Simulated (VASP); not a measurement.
# FeH2O2 (FeH2O2 monolayer) in VASP: single point with PBEsol+U

Aim: the single point of FeH2O2 (FeH2O2 monolayer) with PBEsol+U.

All numbers are computed with VASP 6.6.1; they aren't measurements. Logs are shortened: lines on timing, memory, paths and dates and some standing lists are left out, and cuts for length are marked.

### 1 The cell of the first run

The cell holds a slab with vacuum, 5 atoms: a = 3.302 Å, b = 3.311 Å, c = 18.953 Å, α = 90.00°, β = 90.00°, γ = 119.91°.

### 2 Single point, PBEsol+U, collinear spin, ferromagnetic start

Contents of INCAR:

```
PREC = Accurate ; ENCUT = 520
EDIFF = 1E-7 ; ISMEAR = -1
SIGMA = 0.05 ; LREAL = False
LASPH = True ; NELM = 150
ALGO = Normal ; ISIF = 2
LWAVE = False ; LCHARG = False
ISPIN = 2 ; MAGMOM = 4 0 0 0 0
LORBIT = 11 ; LMAXMIX = 4
LDAU = True ; LDAUTYPE = 2
LDAUL = 2 -1 -1 ; LDAUU = 4.41 0 0
LDAUJ = 0 0 0 ; LDAUPRINT = 1
GGA = PS ; NBANDS = 23
```

Contents of KPOINTS:

```
Automatic mesh
0
Gamma
  9 9 1
```

Contents of POSCAR:

```
FeH2O2
1.0
    3.3017200000      0.0000000000      0.0000000000
   -1.6508600000      2.8695880000      0.0000000000
    0.0000000000      0.0000000000     18.9525050000
Fe O H
1 2 2
Direct
    0.0311580000      0.0000000000      0.5000000000
    0.3641055000      0.6510010000      0.4452120000
    0.7131045000      0.3489990000      0.5547880000
    0.7989010000      0.3473550000      0.6042740000
    0.4515460000      0.6526450000      0.3957260000
```

Potentials or basis: VASP PAW PBE potentials, release 64 (Fe, O, H).

On the command line:

```console
> cat potpaw_PBE.64/Fe/POTCAR potpaw_PBE.64/O/POTCAR potpaw_PBE.64/H/POTCAR > POTCAR
> mpirun -np 1 vasp_std > vasp.out
```

OUTCAR:

```text
PREC = Accurate
   ENCUT = 520
   EDIFF = 1E-7
   ISMEAR = -1
   LREAL = False
   LASPH = True
   NELM = 150
   ISIF = 2
   ISPIN = 2
   LORBIT = 11
   GGA = PS

 ion  position               nearest neighbor table
   1  0.031  0.000  0.500-   2 2.14   3 2.14   3 2.17   2 2.17   2 2.21   3 2.21
   2  0.364  0.651  0.445-   5 0.98   1 2.14   1 2.17   1 2.21
   3  0.713  0.349  0.555-   4 0.98   1 2.14   1 2.17   1 2.21
   4  0.799  0.347  0.604-   3 0.98
   5  0.452  0.653  0.396-   2 0.98

  LATTYP: Found a base centered orthorhombic cell.
 ALAT       =     3.3017200000
 B/A-ratio  =     1.7382382516
 C/A-ratio  =     5.7401914760

  Lattice vectors:

 A1 = (   1.6508600000,  -2.8695880000,   0.0000000000)
 A2 = (   1.6508600000,   2.8695880000,   0.0000000000)
 A3 = (   0.0000000000,   0.0000000000,  18.9525050000)

Analysis of symmetry for initial positions (statically):
=====================================================================
 Subroutine PRICEL returns:
 Original cell was already a primitive cell.

 Routine SETGRP: Setting up the symmetry group for a
 base centered orthorhombic supercell.

 Subroutine GETGRP returns: Found  2 space group operations
 (whereof  2 operations were pure point group operations)
 out of a pool of  8 trial point group operations.

The static configuration has the point symmetry C_2 .

Analysis of symmetry for dynamics (positions and initial velocities):
=====================================================================
 Subroutine PRICEL returns:
 Original cell was already a primitive cell.

 Routine SETGRP: Setting up the symmetry group for a
 base centered orthorhombic supercell.

 Subroutine GETGRP returns: Found  2 space group operations
 (whereof  2 operations were pure point group operations)
 out of a pool of  8 trial point group operations.

The dynamic configuration has the point symmetry C_2 .

Analysis of structural, dynamic, and magnetic symmetry:
=====================================================================
 Subroutine PRICEL returns:
 Original cell was already a primitive cell.

 Routine SETGRP: Setting up the symmetry group for a
 base centered orthorhombic supercell.

 Subroutine GETGRP returns: Found  2 space group operations
 (whereof  2 operations were pure point group operations)
[... 177 lines left out ...]
  o =  0.9671  v =  0.0000 -0.6436  0.1141  0.0000  0.7569  0.0000  0.0000  0.0000  0.0000  0.0000      0.0000  0.0000  0.0000  0.0000  0.0000  0.0000  0.0000  0.0000  0.0000  0.0000
  o =  0.9673  v = -0.7235  0.0000  0.0000  0.6903  0.0000  0.0000  0.0000  0.0000  0.0000  0.0000      0.0000  0.0000  0.0000  0.0000  0.0000  0.0000  0.0000  0.0000  0.0000  0.0000
  o =  1.0090  v = -0.6903  0.0000  0.0000 -0.7235  0.0000  0.0000  0.0000  0.0000  0.0000  0.0000      0.0000  0.0000  0.0000  0.0000  0.0000  0.0000  0.0000  0.0000  0.0000  0.0000
  o =  1.0158  v =  0.0000  0.7613 -0.0074  0.0000  0.6484  0.0000  0.0000  0.0000  0.0000  0.0000      0.0000  0.0000  0.0000  0.0000  0.0000  0.0000  0.0000  0.0000  0.0000  0.0000

 number of electron      22.0000004 magnetization       3.9999862

 Free energy of the ion-electron system (eV)
  ---------------------------------------------------
  ext. energy  EPLUGINS =         0.00000000
  ---------------------------------------------------
  free energy    TOTEN  =       -29.00538059 eV

  energy without entropy =      -29.00538058  energy(sigma->0) =      -29.00538059

 E-fermi :  -1.1704     XC(G=0):  -3.0620

 val. band max:       -2.1158842128   @ k =  -0.2222   0.1111   0.0000
 cond. band min:      -0.3643542492   @ k =   0.0000   0.0000   0.0000
 fundamental gap:      1.7515299636
 Fermi energy:        -1.1703799465

 spin component 1

 k-point     1 :       0.0000    0.0000    0.0000
  band No.  band energies     occupation
      1     -21.5404      1.00000
      2     -20.9751      1.00000
      3     -10.1918      1.00000
      4      -8.2142      1.00000
      5      -8.0174      1.00000
      6      -7.5342      1.00000
[... 613 lines left out ...]
     22       6.9509      0.00000
     23       7.4221      0.00000

 [... further k-points ...]

 spin component 2

 k-point     1 :       0.0000    0.0000    0.0000
  band No.  band energies     occupation
      1     -21.3955      1.00000
      2     -20.8570      1.00000
      3      -9.8962      1.00000
      4      -7.8160      1.00000
      5      -5.0796      1.00000
      6      -4.9592      1.00000
[... 613 lines left out ...]
     22       7.3768      0.00000
     23       7.5622      0.00000

 [... further k-points ...]
[... 5 lines left out ...]
  --------------------------------------------------------------------------------------
  -------------------------------------------------------------------------------------
  Total       -1.8752990     -1.6599746     -1.6378049      0.0000000     -0.0306998      0.0000000
  in kB      -16.7322634    -14.8110418    -14.6132341      0.0000000     -0.2739178      0.0000000
  external PRESSURE =     -15.3855131 kB  Pullay stress =       0.0000000 kB

 VOLUME and BASIS-vectors are now :
 -----------------------------------------------------------------------------
  energy-cutoff  :      520.00
  volume of cell :      179.57
      direct lattice vectors                 reciprocal lattice vectors
     3.301720000  0.000000000  0.000000000     0.302872442  0.174241041  0.000000000
    -1.650860000  2.869588000  0.000000000     0.000000000  0.348482082  0.000000000
     0.000000000  0.000000000 18.952505000     0.000000000  0.000000000  0.052763474

 POSITION                                       TOTAL-FORCE (eV/Angst)
 -----------------------------------------------------------------------------------
      0.10287      0.00000      9.47625         0.064279      0.000000      0.000000
      0.12746      1.86810      8.43788         0.272010      0.059996      0.026841
      1.77832      1.00148     10.51462         0.272010     -0.059996     -0.026841
      2.06431      0.99677     11.45251        -0.304150      0.023997     -0.380921
      0.41345      1.87282      7.50000        -0.304150     -0.023997      0.380921
 -----------------------------------------------------------------------------------
    total drift:                               -0.000396     -0.000001     -0.000000

  FREE ENERGIE OF THE ION-ELECTRON SYSTEM (eV)
  ---------------------------------------------------
  free  energy   TOTEN  =       -29.0053805865 eV

  energy  without entropy=      -29.0053805840  energy(sigma->0) =      -29.00538059

 total charge

# of ion       s       p       d       tot
------------------------------------------
    1        0.271   0.323   6.067   6.661
    2        1.546   3.534   0.000   5.080
    3        1.546   3.534   0.000   5.080
    4        0.613   0.115   0.000   0.728
    5        0.613   0.115   0.000   0.728
--------------------------------------------------
tot          4.590   7.621   6.067  18.278

 magnetization (x)

# of ion       s       p       d       tot
------------------------------------------
    1        0.021   0.020   3.744   3.785
    2        0.010   0.052   0.000   0.062
    3        0.010   0.052   0.000   0.062
    4        0.002   0.001   0.000   0.003
    5        0.002   0.001   0.000   0.003
--------------------------------------------------
tot          0.044   0.127   3.744   3.915
```

Run time: 19 min. Hardware: 1 thread of Intel Xeon Platinum 8488C (Sapphire Rapids), shared host; peak memory 0.49 GiB.

Results:

| Quantity | Value |
| --- | --- |
| Free energy | -29.0054 eV |
| Largest force | 0.488 eV/Å |
| Band gap on the k mesh | 1.75 eV, indirect (least direct gap 1.81 eV) |
| Net moment | 4.00 μB per cell |
| Site moments | Fe +3.79; O +0.06; H +0.00 μB |
| Valence electrons inside the program's atomic spheres | Fe 6.66; O 5.08; H 0.73 |

Forces on the atoms (eV/Å):
```
Fe   0.064  0.000  0.000
O    0.272  0.060  0.027
O    0.272 -0.060 -0.027
H   -0.304  0.024 -0.381
H   -0.304 -0.024  0.381
```

Eigenvalues of the final occupation matrices:
```csv
site,spin,trace,eigenvalues
site 1 d,1,4.92,0.96 0.97 0.97 1.01 1.02
site 1 d,2,1.17,0.02 0.02 0.09 0.10 0.94
```

Caveat: the PAW data sets were made with another functional, which shifts forces and pressure a little; only a ferromagnetic start was run, and an antiferromagnetic order may lie lower in energy. The state reached can hang on the start; a lower one may exist.
